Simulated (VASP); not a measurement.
# PbCl4 (P4/mmm) in VASP: single point with PBE

Aim: the single point of PbCl4 with PBE.

Program: VASP 6.6.1. These are calculated values, not measurements. Logs are shortened: lines on timing, memory, paths and dates and some standing lists are left out, and cuts for length are marked.

**1. The cell of the first run**

It takes space group P4/mmm (No. 123, tetragonal). Conventional cell: a = 4.591 Å, b = 4.591 Å, c = 7.634 Å, α = 90.00°, β = 90.00°, γ = 90.00°. Pb (site symmetry 4/mmm) has 8 Cl at 2.88 Å within 3.8 Å. Cl (site symmetry 2mm) has 2 Pb at 2.88 Å and 5 Cl at 3.25 to 3.49 Å within 3.8 Å.

**2. Single point, PBE**

POSCAR reads:

```
PbCl4
1.0
    4.5913350395      0.0000000000      0.0000000000
    0.0000000000      4.5913350395      0.0000000000
    0.0000000000      0.0000000000      7.6341887375
Pb Cl
1 4
Direct
    0.0000000000      0.0000000000      0.0000000000
    0.5000000000      0.0000000000      0.2288400265
    0.0000000000      0.5000000000      0.7711599735
    0.5000000000      0.0000000000      0.7711599735
    0.0000000000      0.5000000000      0.2288400265
```

INCAR.step1 reads:

```
  PREC = Accurate
  ENCUT = 520
  EDIFF = 1E-6
  ISMEAR = 0
  SIGMA = 0.1
  LREAL = F
  LASPH = T
  NELM = 100
  ALGO = Normal
  ISIF = 2
  LWAVE = F
  LCHARG = T
  GGA = PE
  NBANDS = 29
```

KPOINTS.step1 reads:

```
regular mesh
0
Gamma
  8 8 6
```

INCAR.step2 reads:

```
  PREC = Accurate
  ENCUT = 520
  EDIFF = 1E-6
  ISMEAR = -5
  SIGMA = 0.1
  LREAL = F
  LASPH = T
  NELM = 100
  ALGO = Normal
  ISIF = 2
  LWAVE = F
  LCHARG = F
  GGA = PE
  LORBIT = 10
  NBANDS = 29
  NEDOS = 2001
  ICHARG = 11
```

KPOINTS.step2 reads:

```
regular mesh
0
Gamma
  12 12 9
```

Potentials or basis: VASP PAW PBE potentials, release 64 (Pb_d, Cl).

The run is started by

```bash
> cat potpaw_PBE.64/Pb_d/POTCAR potpaw_PBE.64/Cl/POTCAR > POTCAR
> cp INCAR.step1 INCAR
> cp KPOINTS.step1 KPOINTS
> mpirun -np 1 vasp_std > vasp.out
> cp INCAR.step2 INCAR
> cp KPOINTS.step2 KPOINTS
> mpirun -np 1 vasp_std > vasp.out
```

OUTCAR:

```text
PREC = Accurate
   ENCUT = 520
   EDIFF = 1E-6
   ISMEAR = -5
   LREAL = F
   LASPH = T
   NELM = 100
   ISIF = 2
   GGA = PE
   LORBIT = 10
   ICHARG = 11

 ion  position               nearest neighbor table
   1  0.000  0.000  0.000-   2 2.88   3 2.88   4 2.88   5 2.88   3 2.88   5 2.88   2 2.88   4 2.88

   2  0.500  0.000  0.229-   1 2.88   1 2.88
   3  0.000  0.500  0.771-   1 2.88   1 2.88
   4  0.500  0.000  0.771-   1 2.88   1 2.88
   5  0.000  0.500  0.229-   1 2.88   1 2.88

  LATTYP: Found a simple tetragonal cell.
 ALAT       =     4.5913350395
 C/A-ratio  =     1.6627383260

  Lattice vectors:

 A1 = (   4.5913350395,   0.0000000000,   0.0000000000)
 A2 = (   0.0000000000,   4.5913350395,   0.0000000000)
 A3 = (   0.0000000000,   0.0000000000,   7.6341887375)

Analysis of symmetry for initial positions (statically):
=====================================================================
 Subroutine PRICEL returns:
 Original cell was already a primitive cell.

 Routine SETGRP: Setting up the symmetry group for a
 simple tetragonal supercell.

 Subroutine GETGRP returns: Found 16 space group operations
 (whereof 16 operations were pure point group operations)
 out of a pool of 16 trial point group operations.

The static configuration has the point symmetry D_4h.

Analysis of symmetry for dynamics (positions and initial velocities):
=====================================================================
 Subroutine PRICEL returns:
 Original cell was already a primitive cell.

 Routine SETGRP: Setting up the symmetry group for a
 simple tetragonal supercell.

 Subroutine GETGRP returns: Found 16 space group operations
 (whereof 16 operations were pure point group operations)
 out of a pool of 16 trial point group operations.

The dynamic configuration has the point symmetry D_4h.

 Subroutine INISYM returns: Found 16 space group operations
 (whereof 16 operations are pure point group operations),
 and found     1 'primitive' translations

----------------------------------------------------------------------------------------

                                     Primitive cell

  volume of cell :     160.9314

  direct lattice vectors                    reciprocal lattice vectors
     4.591335039  0.000000000  0.000000000     0.217801574  0.000000000  0.000000000
     0.000000000  4.591335039  0.000000000     0.000000000  0.217801574  0.000000000
     0.000000000  0.000000000  7.634188737     0.000000000  0.000000000  0.130989688

  length of vectors
     4.591335039  4.591335039  7.634188737     0.217801574  0.217801574  0.130989688

  position of ions in fractional coordinates (direct lattice)
     0.000000000  0.000000000  0.000000000
     0.500000000  0.000000000  0.228840027
     0.000000000  0.500000000  0.771159973
     0.500000000  0.000000000  0.771159973
     0.000000000  0.500000000  0.228840027

  ion indices of the primitive-cell ions
   primitive index   ion index
                 1           1
                 2           2
                 3           3
                 4           4
                 5           5

----------------------------------------------------------------------------------------

 KPOINTS: regular mesh

Automatic generation of k-mesh.
 Grid dimensions read from file:
 generate k-points for:   12   12    9

 Generating k-lattice:

  Cartesian coordinates                     Fractional coordinates (reciprocal lattice)
     0.018150131  0.000000000  0.000000000     0.083333333  0.000000000  0.000000000
     0.000000000  0.018150131  0.000000000     0.000000000  0.083333333  0.000000000
     0.000000000  0.000000000  0.014554410     0.000000000  0.000000000  0.111111111

  Length of vectors
     0.018150131  0.018150131  0.014554410

  Shift w.r.t. Gamma in fractional coordinates (k-lattice)
     0.000000000  0.000000000  0.000000000

 TETIRR: Found   1950 inequivalent tetrahedra from     7776

 Subroutine IBZKPT returns following result:
 ===========================================

 Found    140 irreducible k-points:

 Following reciprocal coordinates:
            Coordinates               Weight
  0.000000  0.000000  0.000000      1.000000
  0.083333  0.000000  0.000000      4.000000
  0.166667  0.000000  0.000000      4.000000
  0.250000  0.000000  0.000000      4.000000
  0.333333  0.000000  0.000000      4.000000
  0.416667  0.000000  0.000000      4.000000
[... 16 lines left out ...]
  0.333333  0.333333  0.000000      4.000000
  0.416667  0.333333  0.000000      8.000000
 [... further k-points ...]
   k-points           NKPTS =    140   k-points in BZ     NKDIM =    140   number of bands    NBANDS=     29
   number of dos      NEDOS =   2001   number of ions     NIONS =      5
   total plane-waves  NPLWV =  77760
   dimension x,y,z NGX =    36 NGY =   36 NGZ =   60
   dimension x,y,z NGXF=    72 NGYF=   72 NGZF=  120
   ions per type =               1   4
   NGX,Y,Z   is equivalent  to a cutoff of  13.04, 13.04, 13.07 a.u.
   NGXF,Y,Z  is equivalent  to a cutoff of  26.07, 26.07, 26.13 a.u.
 SYSTEM =  unknown system
   PREC   = accura    normal or accurate (medium, high low for compatibility)
   ISTART =      0    job   : 0-new  1-cont  2-samecut
   ICHARG =     11    charge: 1-file 2-atom 10-const
   ISPIN  =      1    spin polarized calculation?
   LNONCOLLINEAR =      F non collinear calculations
   LSORBIT =      F    spin-orbit coupling
   LASPH  =      T    aspherical Exc in radial PAW
   ENCUT  =  520.0 eV  38.22 Ry    6.18 a.u.   8.54  8.54 14.19*2*pi/ulx,y,z
   NELM   =    100;   NELMIN=  2; NELMDL=  0     # of ELM steps
   EDIFF  = 0.1E-05   stopping-criterion for ELM
   LREAL  =      F    real-space projection
   EDIFFG = 0.1E-04   stopping-criterion for IOM
   NSW    =      0    number of steps for IOM
   IBRION =     -1    ionic relax: 0-MD 1-quasi-New 2-CG
   NFREE  =      0    steps in history (QN), initial steepest desc. (CG)
   ISIF   =      2    stress and relaxation
   ISYM   =      2    0-nonsym 1-usesym 2-fastsym
   POTIM  = 0.5000    time-step for ionic-motion
   TEBEG  =    0.0;   TEEND  =   0.0 temperature during run
   PSTRESS=    0.0 pullay stress
   NELECT =      42.0000    total number of electrons
   NUPDOWN=      -1.0000    fix difference up-down
   EMIN   =  10.00;   EMAX   =-10.00  energy-range for DOS
   EFERMI =   0.00;   METHOD = LEGACY
   ISMEAR =    -5;   SIGMA  =   0.10  broadening in eV -4-tet -1-fermi 0-gaus
   EFERMI_NEDOS =   21; number of points for ismear=-14 and -15
   IALGO  =     38    algorithm
   IMIX   =      4    mixing-type and parameters
     AMIX     =   0.40;   BMIX     =  1.00
     AMIX_MAG =   1.60;   BMIX_MAG =  1.00
  volume/ion in A,a.u.               =      32.19       217.20
  Fermi-wavevector in a.u.,A,eV,Ry     =   1.046191  1.977014 14.891788  1.094516
  Thomas-Fermi vector in A             =   2.181019
   LORBIT       =     10    0 simple, 1 ext, 2 COOP (PROOUT), +10 PAW based schemes
   GGA     = PE    functional components
   LHFCALC =     F    Hartree Fock is set to
   AEXX    =    0.0000 exact exchange contribution
   IVDW    =     0    specifies the selected vdW correction
   LEPSILON=     F    determine dielectric tensor
   LRPA    =     F    only Hartree local field effects (RPA)
 non-spin polarized calculation
 Fermi weights with tetrahedron method with Bloechl corrections
  energy-cutoff  :      520.00
  volume of cell :      160.93
 maximum number of plane-waves:      4375
 NGX is ok and might be reduce to    36

 number of electron      42.0000007 magnetization

 Free energy of the ion-electron system (eV)
  ---------------------------------------------------
  ext. energy  EPLUGINS =         0.00000000
  ---------------------------------------------------
  free energy    TOTEN  =       -12.59654378 eV

  energy without entropy =      -12.59654378  energy(sigma->0) =      -12.59654378

 E-fermi :  -0.3615     XC(G=0):  -7.6503

 val. band max:       -0.3502325543   @ k =   0.3333   0.2500   0.4444
 cond. band min:      -0.4009425197   @ k =   0.5000   0.2500   0.4444
 fundamental gap:     -0.0507099655
 Fermi energy:        -0.3614636967

 k-point     1 :       0.0000    0.0000    0.0000
  band No.  band energies     occupation
      1     -16.0572      2.00000
      2     -15.9515      2.00000
      3     -15.9515      2.00000
      4     -15.9223      2.00000
      5     -15.9165      2.00000
      6     -14.4957      2.00000
[... 21 lines left out ...]
     28       9.1036      0.00000
     29       9.3589      0.00000

 k-point     2 :       0.0833    0.0000    0.0000
  band No.  band energies     occupation
      1     -16.0536      2.00000
      2     -15.9597      2.00000
      3     -15.9515      2.00000
      4     -15.9220      2.00000
      5     -15.9168      2.00000
      6     -14.4755      2.00000
[... 21 lines left out ...]
     28       9.2188      0.00000
     29       9.4333      0.00000

 k-point     3 :       0.1667    0.0000    0.0000
  band No.  band energies     occupation
      1     -16.0440      2.00000
      2     -15.9813      2.00000
      3     -15.9513      2.00000
      4     -15.9209      2.00000
      5     -15.9178      2.00000
      6     -14.4155      2.00000
[... 21 lines left out ...]
     28       9.5356      0.00000
     29       9.6384      0.00000

 k-point     4 :       0.2500    0.0000    0.0000
  band No.  band energies     occupation
      1     -16.0312      2.00000
      2     -16.0097      2.00000
      3     -15.9510      2.00000
      4     -15.9195      2.00000
      5     -15.9192      2.00000
      6     -14.3177      2.00000
[... 597 lines left out ...]
     28       9.3181      0.00000
     29       9.7338      0.00000

 k-point    23 :       0.3333    0.3333    0.0000
  band No.  band energies     occupation
      1     -16.0372      2.00000
      2     -16.0321      2.00000
      3     -15.9676      2.00000
      4     -15.9250      2.00000
      5     -15.9142      2.00000
      6     -13.9995      2.00000
[... 21 lines left out ...]
     28       9.2565      0.00000
     29      10.3201      0.00000

 k-point    24 :       0.4167    0.3333    0.0000
  band No.  band energies     occupation
      1     -16.0538      2.00000
      2     -16.0340      2.00000
      3     -15.9553      2.00000
      4     -15.9261      2.00000
      5     -15.9132      2.00000
      6     -13.9100      2.00000
[... 21 lines left out ...]
     28       9.3367      0.00000
     29      10.1803      0.00000

 [... further k-points ...]
[... 5 lines left out ...]
  --------------------------------------------------------------------------------------
  -------------------------------------------------------------------------------------
  Total       -0.1751002     -0.1751002     -0.1745902      0.0000000      0.0000000      0.0000000
  in kB       -1.7432371     -1.7432371     -1.7381595      0.0000000      0.0000000      0.0000000
  external PRESSURE =      -1.7415445 kB  Pullay stress =       0.0000000 kB

 VOLUME and BASIS-vectors are now :
 -----------------------------------------------------------------------------
  energy-cutoff  :      520.00
  volume of cell :      160.93
      direct lattice vectors                 reciprocal lattice vectors
     4.591335039  0.000000000  0.000000000     0.217801574  0.000000000  0.000000000
     0.000000000  4.591335039  0.000000000     0.000000000  0.217801574  0.000000000
     0.000000000  0.000000000  7.634188737     0.000000000  0.000000000  0.130989688

 POSITION                                       TOTAL-FORCE (eV/Angst)
 -----------------------------------------------------------------------------------
      0.00000      0.00000      0.00000        -0.000000     -0.000000      0.000000
      2.29567      0.00000      1.74701        -0.000000      0.000000     -0.010656
      0.00000      2.29567      5.88718        -0.000000     -0.000000      0.010656
      2.29567      0.00000      5.88718         0.000000     -0.000000      0.010656
      0.00000      2.29567      1.74701         0.000000      0.000000     -0.010656
 -----------------------------------------------------------------------------------
    total drift:                               -0.000000      0.000000     -0.000000

  FREE ENERGIE OF THE ION-ELECTRON SYSTEM (eV)
  ---------------------------------------------------
  free  energy   TOTEN  =       -12.5965437781 eV

  energy  without entropy=      -12.5965437781  energy(sigma->0) =      -12.59654378

 total charge

# of ion       s       p       d       tot
------------------------------------------
    1        1.379   0.445   9.871  11.695
    2        1.620   3.403   0.000   5.023
    3        1.620   3.403   0.000   5.023
    4        1.620   3.403   0.000   5.023
    5        1.620   3.403   0.000   5.023
--------------------------------------------------
tot          7.857  14.058   9.871  31.786
```

Run time: 6 min. Hardware: 1 thread of Intel Xeon 6975P-C (Granite Rapids), shared host; peak memory 0.63 GiB.

Results:

```yaml
Valence_electrons_inside_the_program's_atomic_spheres: Pb 11.70; Cl 5.02
```

Levels at points of the mesh, in eV from the Fermi level:
```tsv
k point	band 19	band 20	band 21	band 22	band 23	band 24
(0.00, 0.00, 0.00)	-0.34	-0.34	-0.08	-0.08	4.06	5.11
(0.50, 0.00, 0.00)	-1.06	-0.84	-0.70	0.31	5.40	5.48
(0.50, 0.50, 0.00)	-0.12	-0.12	0.28	0.39	5.39	5.39
```

Caveat: spin-orbit coupling is left out, which moves the levels of the heavy elements; this functional lacks dispersion, which binds layers or chains, so the pressure and a relaxed spacing across them are unreliable.
